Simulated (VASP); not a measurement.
Calculation: RPBE GGA, VASP's PBE PAW potentials (set 64) (plane waves; VASP).

VASP input:

POSCAR:
```
SiO2
1
    4.8441940000     0.0000000000     0.0000000000
   -2.4220970000     4.1951960000     0.0000000000
    0.0000000000     0.0000000000     5.3530890000
Si O
3 6
Direct
  0.5310900000   0.5310900000   0.0000000000
  0.4689100000   0.0000000000   0.3333330000
  0.0000000000   0.4689100000   0.6666670000
  0.2692200000   0.4133900000   0.7848900000
  0.5866100000   0.8558300000   0.1182230000
  0.1441700000   0.7307800000   0.4515570000
  0.4133900000   0.2692200000   0.2151100000
  0.8558300000   0.5866100000   0.8817770000
  0.7307800000   0.1441700000   0.5484430000
```

**INCAR**
```
! general
SYSTEM = SiO2
PREC   = Accurate
ENCUT  = 400
LREAL  = .FALSE.
LASPH  = .TRUE.

! electronic loop
EDIFF  = 1E-6
NELM   = 100
ALGO   = Normal

! smearing
ISMEAR = 0
SIGMA  = 0.01

! functional
GGA    = RP

! ions
ISIF   = 2

! output
LWAVE  = .FALSE.
LCHARG = .FALSE.
```

### KPOINTS
```
kpoints
0
Gamma
4 4 3
```

POTCAR, in this order: Si O (PBE.64 set). Program: vasp_std.

At this cut-off the stress carries a Pulay error, which pulls relaxed volumes low.

Q: Estimate the energy per atom (σ→0), pressure, largest force.

A: 
| Quantity | Result |
|---|---|
| energy per atom (σ→0) | -7.542 eV/atom |
| pressure | 13.74 GPa |
| largest force | 0.903 eV/Å |

**OSZICAR**
```
...
DAV:   8    -0.678464552403E+02   -0.42179E-01   -0.83463E-02   597   0.218E+00    0.160E+00
DAV:   9    -0.678720383631E+02   -0.25583E-01   -0.37363E-02   582   0.142E+00    0.419E-01
DAV:  10    -0.678752681594E+02   -0.32298E-02   -0.42875E-03   607   0.420E-01    0.832E-02
DAV:  11    -0.678753813220E+02   -0.11316E-03   -0.71540E-04   612   0.165E-01    0.163E-02
DAV:  12    -0.678754033598E+02   -0.22038E-04   -0.33118E-05   602   0.374E-02    0.136E-02
DAV:  13    -0.678754101107E+02   -0.67509E-05   -0.77437E-06   599   0.186E-02    0.624E-03
DAV:  14    -0.678754108064E+02   -0.69571E-06   -0.15712E-06   458   0.803E-03
   1 F= -.67875411E+02 E0= -.67875411E+02  d E =-.725594E-40
```

The structure is α-quartz, from a computed database's SiO2 entry with the cell rescaled; the cell is compressed, hence the large positive pressure. How it stands against other phases isn't given here. The cell was not relaxed at this level. The run is one of a series of settings (GGA = RP against the base run), some of them coarse on purpose.
